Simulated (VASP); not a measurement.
# ScSiSn (ScSiSn in the AlB2 type) (P-6m2) in VASP: vibrations by perturbation theory with PBE

Aim: the vibrations by perturbation theory of ScSiSn (ScSiSn in the AlB2 type) with PBE.

All numbers are computed with VASP 6.6.1; they aren't measurements. Logs are shortened: lines on timing, memory, paths and dates and some standing lists are left out, and cuts for length are marked.

## (1) The cell of the first run

The structure is hexagonal, space group P-6m2 (No. 187). Conventional cell: a = 4.534 Å, b = 4.534 Å, c = 3.667 Å, α = 90.00°, β = 90.00°, γ = 120.00°. Within 4.2 Å of Sc (site symmetry -6m2) lie 6 Si at 3.20 Å and 6 Sn at 3.20 Å and 2 Sc at 3.67 Å. Within 3.5 Å of Si (site symmetry -6m2) lie 3 Sn at 2.62 Å and 6 Sc at 3.20 Å. Within 3.5 Å of Sn (site symmetry -6m2) lie 3 Si at 2.62 Å and 6 Sc at 3.20 Å.

## (2) Vibrations by perturbation theory, PBE

INCAR

```
SYSTEM = ScSiSn
ALGO = Normal
EDIFF = 1E-8
ENCUT = 520
GGA = PE
IBRION = 8
ISIF = 2
ISMEAR = 1
LASPH = .True.
LCHARG = .True.
LREAL = .False.
LWAVE = .False.
NBANDS = 22
NELM = 100
NSW = 1
PREC = Accurate
SIGMA = 0.2
```

KPOINTS

```
k-points
0
Gamma
  4 4 4
  0 0 0
```

POSCAR

```
ScSiSn
1.0
    4.5336234634      0.0000000000      0.0000000000
   -2.2668117317      3.9262330905      0.0000000000
    0.0000000000      0.0000000000      3.6665313631
Sc Si Sn
1 1 1
Direct
    0.0000000000      0.0000000000      0.0000000000
    0.3333333333      0.6666666667      0.5000000000
    0.6666666667      0.3333333333      0.5000000000
```

Potentials or basis: VASP PAW PBE potentials, release 64 (Sc_sv, Si, Sn_d).

Run with:

```console
> cat potpaw_PBE.64/Sc_sv/POTCAR potpaw_PBE.64/Si/POTCAR potpaw_PBE.64/Sn_d/POTCAR > POTCAR
> mpirun -np 1 vasp_std > vasp.out
```

OUTCAR:

```text
SYSTEM = ScSiSn
   EDIFF = 1E-8
   ENCUT = 520
   GGA = PE
   IBRION = 8
   ISIF = 2
   ISMEAR = 1
   LASPH = .True.
   LREAL = .False.
   NELM = 100
   NSW = 1
   PREC = Accurate

 ion  position               nearest neighbor table
   1  0.000  0.000  0.000-   2 3.20   3 3.20   2 3.20   3 3.20   3 3.20   3 3.20   2 3.20   2 3.20
                             3 3.20   3 3.20   2 3.20   2 3.20
   2  0.333  0.667  0.500-   3 2.62   3 2.62   3 2.62   1 3.20   1 3.20   1 3.20   1 3.20   1 3.20
                             1 3.20
   3  0.667  0.333  0.500-   2 2.62   2 2.62   2 2.62   1 3.20   1 3.20   1 3.20   1 3.20   1 3.20
                             1 3.20

  LATTYP: Found a hexagonal cell.
 ALAT       =     4.5336234634
 C/A-ratio  =     0.8087419241

  Lattice vectors:

 A1 = (   4.5336234634,   0.0000000000,   0.0000000000)
 A2 = (  -2.2668117317,   3.9262330905,   0.0000000000)
 A3 = (   0.0000000000,   0.0000000000,   3.6665313631)

Analysis of symmetry for initial positions (statically):
=====================================================================
 Subroutine PRICEL returns:
 Original cell was already a primitive cell.

 Routine SETGRP: Setting up the symmetry group for a
 hexagonal supercell.

 Subroutine GETGRP returns: Found 12 space group operations
 (whereof 12 operations were pure point group operations)
 out of a pool of 24 trial point group operations.

The static configuration has the point symmetry D_3h.

Analysis of symmetry for dynamics (positions and initial velocities):
=====================================================================
 Subroutine PRICEL returns:
 Original cell was already a primitive cell.

 Routine SETGRP: Setting up the symmetry group for a
 hexagonal supercell.

 Subroutine GETGRP returns: Found 12 space group operations
 (whereof 12 operations were pure point group operations)
 out of a pool of 24 trial point group operations.

The dynamic configuration has the point symmetry D_3h.

 Subroutine INISYM returns: Found 12 space group operations
 (whereof 12 operations are pure point group operations),
 and found     1 'primitive' translations

----------------------------------------------------------------------------------------

                                     Primitive cell

  volume of cell :      65.2645

  direct lattice vectors                    reciprocal lattice vectors
     4.533623463  0.000000000  0.000000000     0.220574119  0.127348527  0.000000000
    -2.266811732  3.926233090  0.000000000     0.000000000  0.254697054  0.000000000
     0.000000000  0.000000000  3.666531363     0.000000000  0.000000000  0.272737337

  length of vectors
     4.533623463  4.533623463  3.666531363     0.254697054  0.254697054  0.272737337

  position of ions in fractional coordinates (direct lattice)
     0.000000000  0.000000000  0.000000000
     0.333333333  0.666666667  0.500000000
     0.666666667  0.333333333  0.500000000

  ion indices of the primitive-cell ions
   primitive index   ion index
                 1           1
                 2           2
                 3           3

----------------------------------------------------------------------------------------

[... 86 lines left out ...]
   LRPA    =     F    only Hartree local field effects (RPA)
 non-spin polarized calculation
 Methfessel and Paxton  Order N= 1 SIGMA  =   0.20
  energy-cutoff  :      520.00
  volume of cell :       65.26
 maximum number of plane-waves:      1784
 NGX is ok and might be reduce to    36
   NGX = 17   NGY = 17   NGZ = 13

--------------------------------------- Ionic step        1  -------------------------------------------

 number of electron      28.9999993 magnetization

 Free energy of the ion-electron system (eV)
  ---------------------------------------------------
  ext. energy  EPLUGINS =         0.00000000
  ---------------------------------------------------
  free energy    TOTEN  =       -15.70722119 eV

  energy without entropy =      -15.70135612  energy(sigma->0) =      -15.70526617

 E-fermi :   7.5601     XC(G=0): -10.4010

 val. band max:        7.4287100866   @ k =   0.2500   0.2500   0.0000
 cond. band min:       7.6170987587   @ k =   0.2500  -0.0000   0.0000
 fundamental gap:      0.1883886721
 Fermi energy:         7.5600784543

 k-point     1 :       0.0000    0.0000    0.0000
  band No.  band energies     occupation
      1     -42.8839      2.00000
      2     -21.5409      2.00000
      3     -21.5409      2.00000
      4     -21.4273      2.00000
      5     -14.2929      2.00000
      6     -14.2929      2.00000
[... 289 lines left out ...]
     21      10.2529     -0.00000
     22      11.6178      0.00000

------------------------ aborting loop because EDIFF is reached ----------------------------------------

  FORCE on cell =-STRESS in cart. coord.  units (eV):
  Direction    XX          YY          ZZ          XY          YZ          ZX
  --------------------------------------------------------------------------------------
  -------------------------------------------------------------------------------------
  Total       -0.5562811     -0.5562811      0.3833336      0.0000000      0.0000000      0.0000000
  in kB      -13.6561387    -13.6561387      9.4104530      0.0000000      0.0000000      0.0000000
  external PRESSURE =      -5.9672748 kB  Pullay stress =       0.0000000 kB

 VOLUME and BASIS-vectors are now :
 -----------------------------------------------------------------------------
  energy-cutoff  :      520.00
  volume of cell :       65.26
      direct lattice vectors                 reciprocal lattice vectors
     4.533623463  0.000000000  0.000000000     0.220574119  0.127348527  0.000000000
    -2.266811732  3.926233090  0.000000000     0.000000000  0.254697054  0.000000000
     0.000000000  0.000000000  3.666531363     0.000000000  0.000000000  0.272737337

 POSITION                                       TOTAL-FORCE (eV/Angst)
 -----------------------------------------------------------------------------------
      0.00000      0.00000      0.00000         0.000000     -0.000000      0.000000
     -0.00000      2.61749      1.83327        -0.000000      0.000000      0.000000
      2.26681      1.30874      1.83327         0.000000     -0.000000      0.000000
 -----------------------------------------------------------------------------------
    total drift:                                0.000001     -0.000000      0.000000

  FREE ENERGIE OF THE ION-ELECTRON SYSTEM (eV)
  ---------------------------------------------------
  free  energy   TOTEN  =       -15.7072211892 eV

  energy  without entropy=      -15.7013561168  energy(sigma->0) =      -15.70526617

[... ionic steps 2 to 9 ...]

--------------------------------------- Ionic step       10  -------------------------------------------

------------------------ aborting loop because EDIFF is reached ----------------------------------------

[... ionic steps 11 to 11 ...]

--------------------------------------- Ionic step       12  -------------------------------------------

 Free energy of the ion-electron system (eV)
  ---------------------------------------------------
  ---------------------------------------------------
  free energy    TOTEN  =        -0.21558889 eV

  energy without entropy =       -0.21558888

------------------------ aborting loop because EDIFF is reached ----------------------------------------

 INTERNAL STRAIN TENSOR  FOR ION    3  DIRECTION 3   (eV/Angst):
 -----------------------------------------------------------------------------
     0.01799 -0.00000  0.00000
    -0.00000  0.01799 -0.00000
     0.00000  0.00000 -0.04069

 INTERNAL STRAIN TENSOR FOR ION    3 for displacements in x,y,z  (eV/Angst):
          X           Y           Z          XY          YZ          ZX
  --------------------------------------------------------------------------------
  x     0.00000     0.00000     0.00000     2.53929     0.00000     0.00000
  y     2.53929    -2.53929     0.00000     0.00000     0.00000     0.00000
  z     0.00000     0.00000     0.00000     0.00000     0.00000     0.00000

 SECOND DERIVATIVES (NOT SYMMETRIZED)
 ------------------------------------
               1X          1Y          1Z          2X          2Y          2Z          3X          3Y          3Z
  1X    -1.809261   -0.000000    0.000000   -0.119000    0.000000    0.000000    1.928262    0.000000    0.000000
  1Y     0.000000   -1.809261    0.000000   -0.000000   -0.119000    0.000000    0.000000    1.928262    0.000000
  1Z     0.000000    0.000000   -3.750841    0.000000    0.000000    1.152680    0.000000   -0.000000    2.598161
  2X    -0.108549    0.000000    0.000000   -6.983721    0.000000    0.000000    7.092269    0.000000    0.000000
  2Y     0.000000   -0.108549    0.000000    0.000000   -6.983721    0.000000    0.000000    7.092269    0.000000
  2Z     0.000000    0.000000    1.145403    0.000000    0.000000   -0.026086    0.000000    0.000000   -1.119317
  3X     1.923026    0.000000    0.000000    7.093823   -0.000000    0.000000   -9.016848    0.000000    0.000000
  3Y     0.000000    1.923026    0.000000   -0.000000    7.093823    0.000000    0.000000   -9.016848    0.000000
  3Z    -0.000000    0.000000    2.606336    0.000000    0.000000   -1.144952    0.000000    0.000000   -1.461384

 Eigenvectors and eigenvalues of the dynamical matrix
 ----------------------------------------------------

   1 f  =    8.750408 THz    54.980435 2PiTHz  291.882194 cm-1    36.188764 meV
             X         Y         Z           dx          dy          dz
      0.000000  0.000000  0.000000     0.000004   -0.055142   -0.000000
     -0.000000  2.617489  1.833266     0.000057   -0.884228    0.000000
      2.266812  1.308744  1.833266    -0.000030    0.463788   -0.000000
[... 43 lines left out ...]
   9 f/i=    1.867499 THz    11.733845 2PiTHz   62.293074 cm-1     7.723353 meV
             X         Y         Z           dx          dy          dz
      0.000000  0.000000  0.000000     0.000000    0.000000    0.104575
     -0.000000  2.617489  1.833266     0.000000    0.000000    0.862116
      2.266812  1.308744  1.833266     0.000000    0.000000   -0.495802

--------------------------------------------------------------------------------------------------------

 ELASTIC MODULI CONTR FROM IONIC RELAXATION (kBar)
 Direction    XX          YY          ZZ          XY          YZ          ZX
 --------------------------------------------------------------------------------
 XX        -188.3412    188.3412      0.0000     -0.0000      0.0000      0.0000
 YY         188.3412   -188.3412      0.0000      0.0000      0.0000      0.0000
 ZZ           0.0000      0.0000      0.0000      0.0000      0.0000      0.0000
 XY          -0.0000      0.0000      0.0000   -188.3412      0.0000      0.0000
 YZ           0.0000      0.0000      0.0000      0.0000      0.0000      0.0000
 ZX           0.0000      0.0000      0.0000      0.0000      0.0000      0.0000
 --------------------------------------------------------------------------------
```

Run time: 3.4 min. Hardware: 1 thread of Intel Xeon 6975P-C (Granite Rapids), shared host; peak memory 0.31 GiB.

What came out:

- Highest phonon frequency at Γ: 292 cm⁻¹
- Most unstable mode: 62i cm⁻¹

Phonon frequencies in cm⁻¹ (negative: imaginary):
```tsv
q point	frequencies
(0.000, 0.000, 0.000)	-62 0 0 1 118 118 174 292 292
```

Caveat: the k points lie up to 0.43 Å⁻¹ apart; some modes are imaginary; spin-orbit coupling is left out, which moves the levels of the heavy elements.
